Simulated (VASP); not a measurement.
```
CELL_PARAMETERS angstrom
      1.34977    -2.34836     0.00000
      1.34977     2.34836     0.00000
      0.00000     0.00000     4.44950
ATOMIC_POSITIONS crystal
  Re 0.33333 0.66667 0.25000
  Re 0.68292 0.34958 0.75000
```

Level of theory: PBE GGA, VASP's PBE PAW potentials (set 64) (plane waves; VASP). Settings: 400 eV cut-off, 14×14×8 Γ-centred mesh, first-order Methfessel-Paxton smearing of 0.10 eV, potentials Re.

Unless said otherwise, spin-orbit coupling is left out, though it shifts the bands of the heavy elements here.

**Question.** Estimate the energy per atom (σ→0), pressure, largest force, band gap (on the k-mesh) with the smallest direct gap where there is one.

**Answer.** 
```
Property                                                    Result
------------------------  ----------------------------------------
band gap (on the k-mesh)  none (metal, semimetal or under 0.01 eV)
energy per atom (σ→0)                              -12.359 eV/atom
pressure                                                 24.37 GPa
largest force                                           0.246 eV/Å
```

Total energies compare only between runs with the same potentials, cut-off and functional.

The compound is Re in the hcp structure. The cell was not relaxed at this level, atoms are displaced from their ideal sites.
